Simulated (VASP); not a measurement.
VASP runs on Zr (space group P6_3/mmc) share one base input (PBE GGA, plane waves, VASP's PBE PAW potentials (set 64)) and change the settings named in each case.

**KPOINTS**
```
kpoints
0
G
16 16 9
0 0 0
```

POSCAR:
```
Zr
1
    3.2058660000     0.0000000000     0.0000000000
   -1.6029330000     2.7763610000     0.0000000000
    0.0000000000     0.0000000000     5.1189460000
Zr
2
Direct
  0.3333330000   0.6666670000   0.2500000000
  0.6666670000   0.3333330000   0.7500000000
```

### INCAR
```
# general
SYSTEM =Zr
PREC   =Accurate
ENCUT  =300
LREAL  =.FALSE.
LASPH  =.TRUE.

# electronic loop
EDIFF  =1E-6
NELM   =100
ALGO   =Normal
LMAXMIX=4

# smearing
ISMEAR =-1
SIGMA  =0.1

# functional
GGA    =PE

# ions
ISIF   =2

# output
LWAVE  =.FALSE.
LCHARG =.FALSE.
```

POTCAR, in this order: Zr_sv (PBE.64 set). Program: vasp_std.

```csv
change,E(σ→0) (eV/atom),pressure (GPa),−TS (eV)
base run,-8.5048,2.00,-0.0683
GGA = PS,-9.0708,(withheld),(withheld)
"GGA_COMPAT = .FALSE., LNONCOLLINEAR = .TRUE., LSORBIT = .TRUE., MAGMOM = 0.0 0.0 0.0 0.0 0.0 0.0, program vasp_ncl",-8.5755,1.97,-0.0685
KPOINTS 6×6×3 Γ-centred mesh,-8.4744,2.40,-0.0989
```

Task: Fill in the missing entries.

Result: 
- GGA = PS, pressure (GPa): -1.83
- GGA = PS, −TS (eV): -0.0691

Energies of different potentials or functionals have different zeros.  At 300 eV the pressure can carry a Pulay error.

Left out are runs that ran out of time, are held back, or changed the cell or the kind of run, fixed moments of cells without a moment, rows past the twelfth, gaps on odd meshes, pressures of charged cells and columns that move by less than the noise.

The structure comes from a computed database's Zr entry; how it stands against other phases isn't given here. The cell was not relaxed at this level, its lattice was scaled by up to 2.5 %.
